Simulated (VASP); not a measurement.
These are LDA (Ceperley-Alder, Perdew-Zunger), VASP's LDA PAW potentials (set 64) (plane waves; VASP) values and carry that method's errors.

Input for VASP

INCAR:
```
LMAXMIX = 4   # l cut-off of mixed one-centre charges
SIGMA = 0.01
ENCUT = 400
LWAVE = F
EDIFF = 1E-8
PREC = Accurate
LEPSILON = T
LREAL = F   # projection in real space or not
LASPH = T
ISMEAR = 0   # Gaussian
LCHARG = F
SYSTEM = Mg3Sb2
ALGO = Normal
NELM = 100   # most electronic steps
```

**POSCAR**
```
Mg3Sb2
1.0
  2.2513947896  -3.8995303163   0.0000000000
  2.2513947896   3.8995303163   0.0000000000
  0.0000000000   0.0000000000   7.1036888799
Mg Sb
3 2
Cartesian
  0.0000000000   0.0000000000   0.0000000000
  2.2513947896   1.2998460385   4.4944841776
  2.2513947896  -1.2998460385   2.6092047023
  2.2513947896   1.2998460385   1.5926907985
  2.2513947896  -1.2998460385   5.5109980814
```

KPOINTS:
```
Automatic
0
G
  6 6 3
0 0 0
```

POTCAR, in this order: Mg Sb (LDA.64 set). Program: vasp_std.

Output of the run:

File OUTCAR:
```
 ion  position               nearest neighbor table
   1  0.000  0.000  0.000-   4 3.05   5 3.05   5 3.05   4 3.05   5 3.05   4 3.05
   2  0.333  0.667  0.633-   5 2.79   5 2.79   5 2.79   4 2.90   3 3.21   3 3.21   3 3.21
   3  0.667  0.333  0.367-   4 2.79   4 2.79   4 2.79   5 2.90   2 3.21   2 3.21   2 3.21
   4  0.333  0.667  0.224-   3 2.79   3 2.79   3 2.79   2 2.90   1 3.05   1 3.05   1 3.05
   5  0.667  0.333  0.776-   2 2.79   2 2.79   2 2.79   3 2.90   1 3.05   1 3.05   1 3.05
  LATTYP: Found a hexagonal cell.
 ALAT       =     4.5027897115
 C/A-ratio  =     1.5776195059
 Subroutine PRICEL returns:
 Original cell was already a primitive cell.
 Subroutine GETGRP returns: Found 12 space group operations
The static configuration has the point symmetry D_3d.
The dynamic configuration has the point symmetry D_3d.
 Subroutine INISYM returns: Found 12 space group operations
 Subroutine IBZKPT returns following result:
 Found     17 irreducible k-points:

 Following reciprocal coordinates:
            Coordinates               Weight
  0.000000  0.000000  0.000000      1.000000
  0.166667 -0.000000  0.000000      6.000000
  0.333333 -0.000000  0.000000      6.000000
  0.500000  0.000000  0.000000      3.000000
  0.166667  0.166667  0.000000      6.000000
  0.333333  0.166667  0.000000     12.000000
  0.333333  0.333333  0.000000      2.000000
  0.000000  0.000000  0.333333      2.000000
  0.166667 -0.000000  0.333333      6.000000
 -0.000000  0.166667  0.333333      6.000000
  0.333333 -0.000000  0.333333      6.000000
 -0.000000  0.333333  0.333333      6.000000
  0.500000  0.000000  0.333333      6.000000
  0.166667  0.166667  0.333333     12.000000
  0.333333  0.166667  0.333333     12.000000
 -0.166667  0.500000  0.333333     12.000000
  0.333333  0.333333  0.333333      4.000000
 Subroutine IBZKPT_HF returns following result:
   k-points           NKPTS =     17   k-points in BZ     NKDIM =     17   number of bands    NBANDS=     12
   number of dos      NEDOS =    301   number of ions     NIONS =      5
   total plane-waves  NPLWV =  43200
   dimension x,y,z NGX =    30 NGY =   30 NGZ =   48
   dimension x,y,z NGXF=    60 NGYF=   60 NGZF=   96
   ions per type =               3   2
   PREC   = accura    normal or accurate (medium, high low for compatibility)
   ISTART =      0    job   : 0-new  1-cont  2-samecut
   ICHARG =      2    charge: 1-file 2-atom 10-const
   ISPIN  =      1    spin polarized calculation?
   LNONCOLLINEAR =      F non collinear calculations
   LSORBIT =      F    spin-orbit coupling
   INIWAV =      1    electr: 0-lowe 1-rand  2-diag
   ENCUT  =  400.0 eV  29.40 Ry    5.42 a.u.   7.34  7.34 11.58*2*pi/ulx,y,z
   NELM   =    100;   NELMIN=  2; NELMDL= -5     # of ELM steps
   EDIFF  = 0.1E-07   stopping-criterion for ELM
   LREAL  =      F    real-space projection
   NLSPLINE    = F    spline interpolate recip. space projectors
   LMAXMIX     =    4 max onsite mixed and CHGCAR
   VOSKOWN=      0    Vosko Wilk Nusair interpolation
   EDIFFG = 0.1E-06   stopping-criterion for IOM
   NSW    =      0    number of steps for IOM
   NBLOCK =      1;   KBLOCK =      1    inner block; outer block
   IBRION =     -1    ionic relax: 0-MD 1-quasi-New 2-CG
   NFREE  =      0    steps in history (QN), initial steepest desc. (CG)
   ISIF   =      2    stress and relaxation
   ISYM   =      2    0-nonsym 1-usesym 2-fastsym
   TEIN   =    0.0    initial temperature
   TEBEG  =    0.0;   TEEND  =   0.0 temperature during run
   SMASS  =  -3.00    Nose mass-parameter (am)
   PSTRESS=    0.0 pullay stress
   NELECT =      16.0000    total number of electrons
   EFERMI =   0.00;   METHOD = LEGACY
   ISMEAR =     0;   SIGMA  =   0.01  broadening in eV -4-tet -1-fermi 0-gaus
   IALGO  =     38    algorithm
   LDIAG  =      T    sub-space diagonalisation (order eigenvalues)
   IMIX   =      4    mixing-type and parameters
...
```

**OSZICAR**
```
...
RMM:   5    -0.782317934469E+02   -0.41108E-04   -0.26331E-04   722   0.891E-02
RMM:   6    -0.782317959569E+02   -0.25100E-05   -0.16739E-05   732   0.180E-02
RMM:   7    -0.782317960969E+02   -0.14006E-06   -0.96583E-06   727   0.430E-03
RMM:   8    -0.782317961165E+02   -0.19564E-07   -0.21611E-05   720   0.167E-03
RMM:   9    -0.782317961128E+02    0.37237E-08   -0.63730E-05   648   0.116E-03
RMM:  10    -0.782317962328E+02   -0.12001E-06   -0.66266E-05   541   0.108E-03
RMM:  11    -0.782317961600E+02    0.72782E-07   -0.39987E-05   506   0.107E-03
RMM:  12    -0.782317962725E+02   -0.11255E-06   -0.40763E-05   491   0.106E-03
 Linear response to external field (no local field effect), progress :
  Direction:   1
       N       E                     dE             d eps       ncg     rms          rms(c)
RMM:   1    -0.395699157262E+01   -0.39570E+01   -0.17430E+01   776   0.681E+00
RMM:   2    -0.411377788080E+01   -0.15679E+00   -0.86584E-02   701   0.137E+00
RMM:   3    -0.411556742421E+01   -0.17895E-02   -0.24281E-03   708   0.191E-01
RMM:   4    -0.411563823769E+01   -0.70813E-04   -0.76874E-05   728   0.306E-02
RMM:   5    -0.411564020757E+01   -0.19699E-05   -0.53799E-06   723   0.581E-03
RMM:   6    -0.411564030462E+01   -0.97047E-07   -0.48593E-07   720   0.125E-03
RMM:   7    -0.411564029979E+01    0.48291E-08   -0.15065E-07   607   0.456E-04
RMM:   8    -0.411564029763E+01    0.21536E-08    0.16234E-07   455   0.319E-04
RMM:   9    -0.411564029320E+01    0.44354E-08    0.49129E-07   431   0.308E-04
RMM:  10    -0.411564029294E+01    0.25763E-09   -0.12830E-07   406   0.305E-04
RMM:  11    -0.411564028868E+01    0.42603E-08    0.15997E-06   412   0.305E-04
 Linear response to external field (no local field effect), progress :
  Direction:   2
       N       E                     dE             d eps       ncg     rms          rms(c)
RMM:   1    -0.684225568320E+01   -0.68423E+01   -0.31320E+01   749   0.784E+00
RMM:   2    -0.705698264464E+01   -0.21473E+00   -0.13865E-01   685   0.150E+00
RMM:   3    -0.705951346964E+01   -0.25308E-02   -0.34742E-03   704   0.202E-01
RMM:   4    -0.705961194483E+01   -0.98475E-04   -0.11995E-04   719   0.319E-02
RMM:   5    -0.705961536194E+01   -0.34171E-05   -0.84337E-06   719   0.594E-03
RMM:   6    -0.705961555681E+01   -0.19486E-06   -0.57223E-07   726   0.125E-03
RMM:   7    -0.705961555827E+01   -0.14686E-08   -0.79392E-08   569   0.417E-04
 Linear response to external field (no local field effect), progress :
  Direction:   3
       N       E                     dE             d eps       ncg     rms          rms(c)
RMM:   1    -0.698606890299E+01   -0.69861E+01   -0.36923E+01   769   0.708E+00
RMM:   2    -0.727470759129E+01   -0.28864E+00   -0.90677E-02   671   0.125E+00
RMM:   3    -0.727725394521E+01   -0.25464E-02   -0.35100E-03   690   0.176E-01
RMM:   4    -0.727739752443E+01   -0.14358E-03   -0.11375E-04   708   0.278E-02
RMM:   5    -0.727740144697E+01   -0.39225E-05   -0.13540E-05   703   0.516E-03
RMM:   6    -0.727740157160E+01   -0.12463E-06   -0.67930E-07   673   0.105E-03
RMM:   7    -0.727740155319E+01    0.18402E-07   -0.98789E-08   532   0.332E-04
RMM:   8    -0.727740154165E+01    0.11540E-07    0.90851E-07   414   0.211E-04
RMM:   9    -0.727740154373E+01   -0.20728E-08   -0.19184E-08   390   0.197E-04
 Linear response to external field, progress :
  Direction:   1
       N       E                     dE             d eps       ncg     rms          rms(c)
RMM:   1    -0.540097509706E+01   -0.54010E+01   -0.24389E+01  1507   0.724E+00
RMM:   2    -0.558536996592E+01   -0.18439E+00   -0.11258E-01  1364   0.140E+00    0.259E+00
RMM:   3    -0.528723622148E+01    0.29813E+00   -0.33276E-01  1343   0.241E+00    0.144E+00
RMM:   4    -0.540078935796E+01   -0.11355E+00   -0.36773E-01  1340   0.259E+00    0.277E-01
RMM:   5    -0.544762509684E+01   -0.46836E-01   -0.11000E-02  1427   0.628E-01    0.312E-02
RMM:   6    -0.545314366917E+01   -0.55186E-02   -0.10261E-03  1448   0.119E-01    0.158E-02
RMM:   7    -0.545354087748E+01   -0.39721E-03   -0.13048E-04  1456   0.321E-02    0.394E-03
RMM:   8    -0.545386624404E+01   -0.32537E-03   -0.25477E-05  1473   0.140E-02    0.110E-03
RMM:   9    -0.545382467777E+01    0.41566E-04   -0.29753E-05  1511   0.433E-03    0.247E-04
RMM:  10    -0.545383792482E+01   -0.13247E-04    0.42276E-06  1576   0.139E-03    0.952E-05
RMM:  11    -0.545383030740E+01    0.76174E-05   -0.16844E-06  1586   0.596E-04    0.173E-05
RMM:  12    -0.545383063402E+01   -0.32663E-06   -0.24801E-06  1482   0.347E-04    0.608E-06
 Linear response to external field, progress :
  Direction:   2
       N       E                     dE             d eps       ncg     rms          rms(c)
RMM:   1    -0.540447456054E+01   -0.54045E+01   -0.24424E+01  1516   0.708E+00
RMM:   2    -0.558534345093E+01   -0.18087E+00   -0.11448E-01  1374   0.138E+00    0.259E+00
RMM:   3    -0.528810128422E+01    0.29724E+00   -0.34077E-01  1361   0.241E+00    0.145E+00
RMM:   4    -0.540171214649E+01   -0.11361E+00   -0.37519E-01  1334   0.260E+00    0.276E-01
RMM:   5    -0.544693091790E+01   -0.45219E-01   -0.11400E-02  1428   0.639E-01    0.320E-02
RMM:   6    -0.545318378034E+01   -0.62529E-02   -0.11997E-03  1444   0.122E-01    0.156E-02
RMM:   7    -0.545356839982E+01   -0.38462E-03   -0.19447E-04  1472   0.321E-02    0.383E-03
RMM:   8    -0.545385138887E+01   -0.28299E-03   -0.25851E-05  1485   0.138E-02    0.120E-03
RMM:   9    -0.545380988409E+01    0.41505E-04   -0.12450E-05  1488   0.448E-03    0.306E-04
RMM:  10    -0.545383033998E+01   -0.20456E-04   -0.10038E-06  1534   0.150E-03    0.997E-05
RMM:  11    -0.545382405623E+01    0.62837E-05    0.18158E-06  1555   0.584E-04    0.185E-05
RMM:  12    -0.545382330504E+01    0.75119E-06    0.12341E-06  1494   0.336E-04    0.688E-06
 Linear response to external field, progress :
  Direction:   3
       N       E                     dE             d eps       ncg     rms          rms(c)
RMM:   1    -0.698606890299E+01   -0.69861E+01   -0.36923E+01   769   0.708E+00
RMM:   2    -0.727470948397E+01   -0.28864E+00   -0.90696E-02   671   0.125E+00    0.278E+00
RMM:   3    -0.698009001079E+01    0.29462E+00   -0.30625E-01   670   0.240E+00    0.156E+00
RMM:   4    -0.713207928899E+01   -0.15199E+00   -0.36591E-01   681   0.263E+00    0.335E-01
RMM:   5    -0.718322337756E+01   -0.51144E-01   -0.13813E-02   695   0.618E-01    0.958E-02
RMM:   6    -0.719516615666E+01   -0.11943E-01   -0.10419E-03   719   0.150E-01    0.577E-02
RMM:   7    -0.719666724910E+01   -0.15011E-02   -0.15797E-04   712   0.433E-02    0.185E-02
RMM:   8    -0.719592831522E+01    0.73893E-03   -0.65632E-05   719   0.160E-02    0.164E-03
RMM:   9    -0.719604420849E+01   -0.11589E-03    0.12296E-05   733   0.363E-03    0.173E-03
RMM:  10    -0.719604871718E+01   -0.45087E-05    0.33251E-06   735   0.113E-03    0.508E-04
RMM:  11    -0.719609386795E+01   -0.45151E-04    0.30096E-06   716   0.650E-04    0.756E-05
RMM:  12    -0.719609323745E+01    0.63050E-06    0.30012E-06   575   0.192E-04    0.478E-05
RMM:  13    -0.719609136626E+01    0.18712E-05   -0.37371E-07   471   0.175E-04    0.820E-06
```

OUTCAR:
```
------------------------ aborting loop because EDIFF is reached ----------------------------------------

 HEAD OF MICROSCOPIC STATIC DIELECTRIC TENSOR (INDEPENDENT PARTICLE, excluding Hartree and local field effects)
 ------------------------------------------------------
          17.212337     0.000000     0.000000
           0.000000    17.212338    -0.000000
          -0.000000    -0.000000    22.115160
 ------------------------------------------------------

 MACROSCOPIC STATIC DIELECTRIC TENSOR (including local field effects in DFT)
 ------------------------------------------------------
          15.805516     0.000000     0.000000
           0.000000    15.805517     0.000000
           0.000000    -0.000000    20.687187
 ------------------------------------------------------

 PIEZOELECTRIC TENSOR (including local field effects)  for field in x, y, z        (e  Angst)
          XX          YY          ZZ          XY          YZ          ZX
  --------------------------------------------------------------------------------
  x     0.00000     0.00000     0.00000     0.00000     0.00000     0.00000
  y     0.00000     0.00000     0.00000     0.00000     0.00000     0.00000
  z     0.00000     0.00000     0.00000     0.00000     0.00000     0.00000

 PIEZOELECTRIC TENSOR (including local field effects)  for field in x, y, z        (C/m^2)
          XX          YY          ZZ          XY          YZ          ZX
  --------------------------------------------------------------------------------
  x     0.00000     0.00000     0.00000     0.00000     0.00000     0.00000
  y     0.00000     0.00000     0.00000     0.00000     0.00000     0.00000
  z     0.00000     0.00000     0.00000     0.00000     0.00000     0.00000

 BORN EFFECTIVE CHARGES (including local field effects) (in |e|, cummulative output)
 ---------------------------------------------------------------------------------
 ion    1
    1     3.30289     0.00000     0.00000
    2     0.00000     3.30289     0.00000
    3    -0.00000     0.00000     3.35557
 ion    2
    1     1.93258     0.00000     0.00000
    2     0.00000     1.93258     0.00000
    3    -0.00000     0.00000     1.93458
 ion    3
    1     1.93258     0.00000     0.00000
    2     0.00000     1.93258     0.00000
    3    -0.00000     0.00000     1.93458
 ion    4
    1    -3.58403     0.00000     0.00000
    2     0.00000    -3.58403    -0.00000
    3     0.00000     0.00000    -3.61237
 ion    5
    1    -3.58403     0.00000     0.00000
    2     0.00000    -3.58403    -0.00000
    3     0.00000     0.00000    -3.61237
```
(Selected blocks of OUTCAR.)

The dielectric response may not be converged in the k-mesh; for small gaps it tends to come out too large. Tensors are in the Cartesian frame of the cell as typed.

The compound is Mg3Sb2 in the a-la2o3 structure. It was relaxed first.
